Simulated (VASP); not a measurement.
Computed with PBE GGA, VASP's PBE PAW potentials (set 64) (plane waves; VASP 6.6.1).

Input for VASP

**KPOINTS**
```
Automatic mesh
0
Gamma
14 14 14
0 0 0
```

### POSCAR
```
Sn
1
   -2.6817844893     2.6817844893     1.4576764714
    2.6817844893    -2.6817844893     1.4576764714
    2.6817844893     2.6817844893    -1.4576764714
Sn
2
Direct
  0.2500000000   0.7500000000   0.5000000000
  0.0000000000   1.0000000000   1.0000000000
```

**INCAR**
```
ALGO  =  Normal
EDIFF  =  1E-6
EDIFFG  =  -0.02
ENCUT  =  500
GGA  =  PE
IBRION  =  2
ISIF  =  3
ISMEAR  =  1
LASPH  =  T
LCHARG  =  F
LMAXMIX  =  4
LREAL  =  F
LWAVE  =  F
NELM  =  100
NSW  =  40
PREC  =  Accurate
PSTRESS  =  300
SIGMA  =  0.1
SYSTEM  =  Sn
```

POTCAR, in this order: Sn_d (PBE.64 set). Program: vasp_std.

Output

File OSZICAR:
```
       N       E                     dE             d eps       ncg     rms          rms(c)
DAV:   1     0.198267178913E+03    0.19827E+03   -0.14688E+04  8908   0.261E+03
DAV:   2     0.962544119200E+01   -0.18864E+03   -0.18625E+03  8798   0.449E+02
DAV:   3    -0.617704705637E+01   -0.15802E+02   -0.15619E+02  9900   0.135E+02
DAV:   4    -0.661694270171E+01   -0.43990E+00   -0.43744E+00 10604   0.239E+01
DAV:   5    -0.663212826068E+01   -0.15186E-01   -0.15176E-01 12112   0.397E+00    0.382E+00
DAV:   6    -0.658577977886E+01    0.46348E-01   -0.38962E-02 11616   0.362E+00    0.216E+00
DAV:   7    -0.656434999973E+01    0.21430E-01   -0.28748E-02 11534   0.304E+00    0.193E-01
DAV:   8    -0.656382474422E+01    0.52526E-03   -0.28498E-03 11214   0.843E-01    0.332E-02
DAV:   9    -0.656383548679E+01   -0.10743E-04   -0.77670E-05 10926   0.101E-01    0.175E-02
DAV:  10    -0.656382987174E+01    0.56151E-05   -0.75161E-06 11476   0.403E-02    0.243E-03
DAV:  11    -0.656383028419E+01   -0.41245E-06   -0.39514E-07  5132   0.106E-02
   1 F= 0.12881564E+01 E0= 0.12881571E+01  d E =0.128816E+01
```

OUTCAR:
```
------------------------ aborting loop because EDIFF is reached ----------------------------------------
  FORCE on cell =-STRESS in cart. coord.  units (eV):
  Direction    XX          YY          ZZ          XY          YZ          ZX
  --------------------------------------------------------------------------------------
  Total        7.8636232      7.8636232      7.8497079      0.0000000     -0.0000000      0.0000000
  in kB      300.4445926    300.4445926    299.9129326      0.0000000     -0.0000000      0.0000000
  external PRESSURE =       0.2673726 kB  Pullay stress =     300.0000000 kB
  volume of cell :       41.93
      direct lattice vectors                 reciprocal lattice vectors
    -2.681784489  2.681784489  1.457676471     0.000000000  0.186443020  0.343011642
     2.681784489 -2.681784489  1.457676471     0.186443020  0.000000000  0.343011642
     2.681784489  2.681784489 -1.457676471     0.186443020  0.186443020  0.000000000
 POSITION                                       TOTAL-FORCE (eV/Angst)
 -----------------------------------------------------------------------------------
      2.68178      0.00000      0.72884        -0.000000     -0.000000     -0.000000
      0.00000      0.00000      0.00000         0.000000      0.000000      0.000000
 -----------------------------------------------------------------------------------
    total drift:                                0.000000     -0.000000      0.000000
  FREE ENERGIE OF THE ION-ELECTRON SYSTEM (eV)
  ---------------------------------------------------
  free  energy   TOTEN  =        -6.5638302842 eV

  energy  without entropy=       -6.5638282952  energy(sigma->0) =       -6.56382962
  enthalpy is  TOTEN    =         1.2881564408 eV   P V=        7.8519867250

 reached required accuracy - stopping structural energy minimisation
```
(Selected blocks of OUTCAR.)

The compound is Sn in the beta structure. It was relaxed first under an external pressure of 30 GPa.
